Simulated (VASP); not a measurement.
All values below come from LDA (Ceperley-Alder, Perdew-Zunger) with spin-orbit coupling, VASP's LDA PAW potentials (set 64) (plane waves; VASP).

Input for VASP

KPOINTS_OPT:
```
k-points along high-symmetry lines
5
Line-mode
Reciprocal
  0.000000   0.000000   0.000000 ! GAMMA
  0.000000   0.500000   0.000000 ! X

  0.000000   0.500000   0.000000 ! X
  0.500000   0.500000   0.000000 ! M

  0.500000   0.500000   0.000000 ! M
  0.000000   0.000000   0.000000 ! GAMMA

  0.000000   0.000000   0.000000 ! GAMMA
  0.000000   0.000000   0.500000 ! Z

  0.000000   0.000000   0.500000 ! Z
  0.000000   0.500000   0.500000 ! R

  0.000000   0.500000   0.500000 ! R
  0.500000   0.500000   0.500000 ! A

  0.500000   0.500000   0.500000 ! A
  0.000000   0.000000   0.500000 ! Z

  0.000000   0.500000   0.000000 ! X
  0.000000   0.500000   0.500000 ! R

  0.500000   0.500000   0.000000 ! M
  0.500000   0.500000   0.500000 ! A
```

### POSCAR
```
TiAl
2.7671390
  0.9999999321   0.0000000000   0.0000000000
  0.0000000000   0.9999999321   0.0000000000
  0.0000000000   0.0000000000   1.4411067307
Ti Al
1 1
Cart
  0.4999999660   0.4999999660   0.7205533654
  0.0000000000   0.0000000000   0.0000000000
```

**INCAR**
```
SYSTEM = TiAl
PREC = Accurate
ENCUT = 400
EDIFF = 1E-6
NELM = 100
ALGO = Normal
LREAL = .FALSE.
LASPH = .TRUE.
ISMEAR = 0
SIGMA = 0.05
LMAXMIX = 4
LWAVE = .FALSE.
LCHARG = .FALSE.
LSORBIT = .TRUE.
MAGMOM = 0 0 0 0 0 0
GGA_COMPAT = .FALSE.
```

File KPOINTS:
```
Automatic mesh
0
Gamma
12 12 8
0 0 0
```

POTCAR, in this order: Ti_sv Al (LDA.64 set). Program: vasp_ncl.

Output of the run:

OUTCAR:
```
 ion  position               nearest neighbor table
   1  0.500  0.500  0.500-   2 2.79   2 2.79   2 2.79   2 2.79   2 2.79   2 2.79   2 2.79   2 2.79
  LATTYP: Found a simple tetragonal cell.
 ALAT       =     2.7671388120
 C/A-ratio  =     1.4411068287
 Subroutine PRICEL returns:
 Original cell was already a primitive cell.
 Subroutine GETGRP returns: Found 16 space group operations
The static configuration has the point symmetry D_4h.
The dynamic configuration has the point symmetry D_4h.
The overall configuration has the point symmetry D_4h.
 Subroutine INISYM returns: Found 16 space group operations
 Subroutine IBZKPT returns following result:
 Found    140 irreducible k-points:

 Following reciprocal coordinates:
            Coordinates               Weight
  0.000000  0.000000  0.000000      1.000000
  0.083333  0.000000  0.000000      4.000000
  0.166667  0.000000  0.000000      4.000000
  0.250000  0.000000  0.000000      4.000000
  0.333333  0.000000  0.000000      4.000000
  0.416667  0.000000  0.000000      4.000000
  0.500000  0.000000  0.000000      2.000000
  0.083333  0.083333  0.000000      4.000000
  0.166667  0.083333  0.000000      8.000000
  0.250000  0.083333  0.000000      8.000000
  0.333333  0.083333  0.000000      8.000000
  0.416667  0.083333  0.000000      8.000000
  0.500000  0.083333  0.000000      4.000000
  0.166667  0.166667  0.000000      4.000000
  0.250000  0.166667  0.000000      8.000000
  0.333333  0.166667  0.000000      8.000000
  0.416667  0.166667  0.000000      8.000000
  0.500000  0.166667  0.000000      4.000000
  0.250000  0.250000  0.000000      4.000000
  0.333333  0.250000  0.000000      8.000000
  0.416667  0.250000  0.000000      8.000000
  0.500000  0.250000  0.000000      4.000000
  0.333333  0.333333  0.000000      4.000000
...
```

OSZICAR:
```
       N       E                     dE             d eps       ncg     rms          rms(c)
DAV:   1     0.136377353584E+03    0.13638E+03   -0.63635E+03  6248   0.124E+03
DAV:   2     0.785073252954E+00   -0.13559E+03   -0.13154E+03  6312   0.399E+02
DAV:   3    -0.140930132147E+02   -0.14878E+02   -0.14495E+02 11452   0.110E+02
DAV:   4    -0.150470688224E+02   -0.95406E+00   -0.94720E+00  7784   0.263E+01
DAV:   5    -0.151081922056E+02   -0.61123E-01   -0.61094E-01  9446   0.523E+00    0.100E+01
DAV:   6    -0.137142866427E+02    0.13939E+01   -0.10910E+01  7692   0.373E+01    0.295E+00
DAV:   7    -0.136072602590E+02    0.10703E+00   -0.11071E+00  7376   0.117E+01    0.205E+00
DAV:   8    -0.135898011525E+02    0.17459E-01   -0.11718E-01  8182   0.369E+00    0.480E-01
DAV:   9    -0.135896806440E+02    0.12051E-03   -0.17860E-02  7652   0.192E+00    0.258E-01
DAV:  10    -0.135899204311E+02   -0.23979E-03   -0.12285E-03  7748   0.419E-01    0.521E-02
DAV:  11    -0.135899318188E+02   -0.11388E-04   -0.15231E-04  8796   0.121E-01    0.396E-02
DAV:  12    -0.135899323962E+02   -0.57737E-06   -0.21608E-05  7680   0.636E-02    0.509E-03
DAV:  13    -0.135899323934E+02    0.28303E-08   -0.16692E-06  6056   0.133E-02
   1 F= -.13589932E+02 E0= -.13588829E+02  d E =-.220729E-02  mag=    -0.0000    -0.0000    -0.0000
       N       E                     dE             ncg
```

**OUTCAR**
```
------------------------ aborting loop because EDIFF is reached ----------------------------------------
  FORCE on cell =-STRESS in cart. coord.  units (eV):
  Direction    XX          YY          ZZ          XY          YZ          ZX
  --------------------------------------------------------------------------------------
  Total        0.0212480      0.0212480      0.0028382      0.0000000      0.0000000      0.0000000
  in kB        1.1149081      1.1149081      0.1489218      0.0000000      0.0000000      0.0000000
  external PRESSURE =       0.7929127 kB  Pullay stress =       0.0000000 kB
  volume of cell :       30.53
      direct lattice vectors                 reciprocal lattice vectors
     2.767138812  0.000000000  0.000000000     0.361384111  0.000000000  0.000000000
     0.000000000  2.767138812  0.000000000     0.000000000  0.361384111  0.000000000
     0.000000000  0.000000000  3.987742638     0.000000000  0.000000000  0.250768440
 POSITION                                       TOTAL-FORCE (eV/Angst)
 -----------------------------------------------------------------------------------
      1.38357      1.38357      1.99387         0.000000      0.000000      0.000000
      0.00000      0.00000      0.00000         0.000000      0.000000      0.000000
 -----------------------------------------------------------------------------------
    total drift:                                0.000000      0.000000      0.000000
  FREE ENERGIE OF THE ION-ELECTRON SYSTEM (eV)
  ---------------------------------------------------
  free  energy   TOTEN  =       -13.5899323934 eV

  energy  without entropy=      -13.5877251046  energy(sigma->0) =      -13.58882875

 Ion:    1  E_soc:     -0.0115826

 Ion:    2  E_soc:     -0.0001673
```
(Selected blocks of OUTCAR.)

The structure comes from a computed database's TiAl entry (P4/mmm); how it stands against other phases isn't given here. It was relaxed first.
